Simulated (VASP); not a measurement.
```
CELL_PARAMETERS angstrom
      0.00000     2.00489     2.00489
      2.00489     0.00000     2.00489
      2.00489     2.00489     0.00000
ATOMIC_POSITIONS crystal
  Li 0.00000 0.00000 0.00000
  H  0.50000 0.50000 0.50000
```

These are PW91 GGA, VASP's PBE PAW potentials (set 64) (plane waves; VASP) values and carry that method's errors. Settings: 520 eV cut-off, 11×11×11 Γ-centred mesh, Gaussian smearing of 0.050 eV, potentials Li_sv H.

Problem. Give the energy at these volumes per atom, relative to the lowest: 7.53, 7.77, 8.01, 8.25, 8.49 Å³.

Solution. 4.3, 1.2, 0.0, 0.4, 2.4 meV/atom. A third-order Birch-Murnaghan fit gives B0 = 36.4 GPa and B0′ = 2.9.

The compound is LiH in the rock salt structure. The cell shown is at the minimum of the fit.
